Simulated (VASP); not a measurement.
These are PBEsol GGA, VASP's PBE PAW potentials (set 64) (plane waves; VASP) values and carry that method's errors.

The input files of a VASP run:

### INCAR
```
NELM  =  100   # most electronic steps
SIGMA  =  0.01   # width (eV)
LWAVE  =  .False.
EDIFF  =  1E-7   # SCF stop (eV)
NBANDS  =  72
LMAXMIX  =  4   # l cut-off of mixed one-centre charges
LASPH  =  .True.   # aspherical one-centre terms
ISMEAR  =  0
LCHARG  =  .False.
PREC  =  Accurate
SYSTEM  =  KNbO3
CSHIFT  =  0.1
ALGO  =  Normal   # blocked Davidson
ENCUT  =  520   # plane-wave cut-off (eV)
LOPTICS  =  .True.
GGA  =  PS   # PBEsol
LREAL  =  .False.
NEDOS  =  1001   # DOS grid
```

KPOINTS:
```
Automatic mesh
0
Gamma
7 7 7
0 0 0
```

**POSCAR**
```
KNbO3
1
    2.8286945535     1.6331478579     2.3159123265
   -2.8286945535     1.6331478579     2.3159123265
   -0.0000000000    -3.2662947390     2.3159123351
K Nb O
1 1 3
Direct
  0.9857468374   0.9857468374   0.9857468374
  0.4960493660   0.4960493660   0.4960493660
  0.9695903309   0.4710417328   0.4710417328
  0.4710417328   0.9695903309   0.4710417328
  0.4710417328   0.4710417328   0.9695903309
```

POTCAR, in this order: K_sv Nb_sv O (PBE.64 set). Program: vasp_std.

The run wrote:

OSZICAR:
```
       N       E                     dE             d eps       ncg     rms          rms(c)
DAV:   1     0.393251419012E+03    0.39325E+03   -0.17434E+04  6336   0.565E+02
DAV:   2    -0.264899020735E+02   -0.41974E+03   -0.38264E+03  6736   0.216E+02
DAV:   3    -0.482263034642E+02   -0.21736E+02   -0.21149E+02  9680   0.499E+01
DAV:   4    -0.491311083670E+02   -0.90480E+00   -0.89768E+00  8680   0.772E+00
DAV:   5    -0.491484121025E+02   -0.17304E-01   -0.17302E-01  8288   0.110E+00    0.193E+01
DAV:   6    -0.411673972730E+02    0.79810E+01   -0.95349E+00  9976   0.169E+01    0.899E+00
DAV:   7    -0.407918946511E+02    0.37550E+00   -0.13240E+00  8280   0.453E+00    0.464E+00
DAV:   8    -0.407885810348E+02    0.33136E-02   -0.36467E-01  9608   0.293E+00    0.197E+00
DAV:   9    -0.407333039882E+02    0.55277E-01   -0.66554E-02  8672   0.127E+00    0.560E-01
DAV:  10    -0.407305550508E+02    0.27489E-02   -0.62870E-03  9576   0.373E-01    0.203E-01
DAV:  11    -0.407299354765E+02    0.61957E-03   -0.11623E-03  9776   0.131E-01    0.471E-02
DAV:  12    -0.407299752725E+02   -0.39796E-04   -0.10392E-04  7480   0.446E-02    0.221E-02
DAV:  13    -0.407299760211E+02   -0.74863E-06   -0.16684E-05  8896   0.174E-02    0.597E-03
DAV:  14    -0.407299762858E+02   -0.26466E-06   -0.18768E-06  7504   0.546E-03    0.429E-03
DAV:  15    -0.407299758302E+02    0.45558E-06   -0.44754E-07  9048   0.351E-03    0.698E-04
DAV:  16    -0.407299758637E+02   -0.33513E-07   -0.62139E-08  6000   0.101E-03
   1 F= -.40729976E+02 E0= -.40729976E+02  d E =-.126430E-34
 imaginary and real dielectric function
```

### OUTCAR
```
------------------------ aborting loop because EDIFF is reached ----------------------------------------
  FORCE on cell =-STRESS in cart. coord.  units (eV):
  Direction    XX          YY          ZZ          XY          YZ          ZX
  --------------------------------------------------------------------------------------
  Total       -0.0108579     -0.0108579     -0.0143654      0.0000000     -0.0000000      0.0000000
  in kB       -0.2710022     -0.2710022     -0.3585455      0.0000000     -0.0000000      0.0000000
  external PRESSURE =      -0.3001833 kB  Pullay stress =       0.0000000 kB
  volume of cell :       64.19
      direct lattice vectors                 reciprocal lattice vectors
     2.828694554  1.633147858  2.315912326     0.176759983  0.102052426  0.143931744
    -2.828694554  1.633147858  2.315912326    -0.176759983  0.102052426  0.143931744
     0.000000000 -3.266294739  2.315912335     0.000000000 -0.204104850  0.143931787
 POSITION                                       TOTAL-FORCE (eV/Angst)
 -----------------------------------------------------------------------------------
      0.00000      0.00000      6.84871         0.000000     -0.000000     -0.011954
      0.00000      0.00000      3.44642         0.000000     -0.000000     -0.012203
      1.41024      0.81420      4.42727         0.000894      0.000516      0.008052
     -1.41024      0.81420      4.42727        -0.000894      0.000516      0.008052
      0.00000     -1.62841      4.42727         0.000000     -0.001032      0.008052
 -----------------------------------------------------------------------------------
    total drift:                               -0.000000     -0.000012      0.002042
  FREE ENERGIE OF THE ION-ELECTRON SYSTEM (eV)
  ---------------------------------------------------
  free  energy   TOTEN  =       -40.7299758637 eV

  energy  without entropy=      -40.7299758637  energy(sigma->0) =      -40.72997586

 plasma frequency squared (from intraband transitions) (eV^2)
  --------------------------------------------------------------------------------------
       0.000       0.000       0.000
       0.000       0.000       0.000
       0.000       0.000       0.000

 plasma frequency squared (from interband transitions, int dw w eps(2)(w)) (eV^2)
  --------------------------------------------------------------------------------------
     635.621       0.000       0.000       0.000      -0.000       0.000
      -0.000       0.000     635.621       0.000       0.000       0.000
       0.000       0.000       0.000      -0.000     635.706       0.000
```
(Selected blocks of OUTCAR.)

The structure comes from a computed database's KNbO3 entry (R3m); how it stands against other phases isn't given here. It was relaxed first.
